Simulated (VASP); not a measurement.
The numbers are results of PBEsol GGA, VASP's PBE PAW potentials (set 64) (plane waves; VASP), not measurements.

Gaps are without spin-orbit coupling.

### Question
Order these relaxed crystals by band gap, smallest first: SrTe, Fm-3m (225); FeS2, Pa-3 (205); Ag2S, P2_1/m (11); AgCl, Fm-3m (225).

### Answer
FeS2, Pa-3 (205) (0.29 eV), AgCl, Fm-3m (225) (0.72 eV), Ag2S, P2_1/m (11) (0.99 eV), SrTe, Fm-3m (225) (1.55 eV)
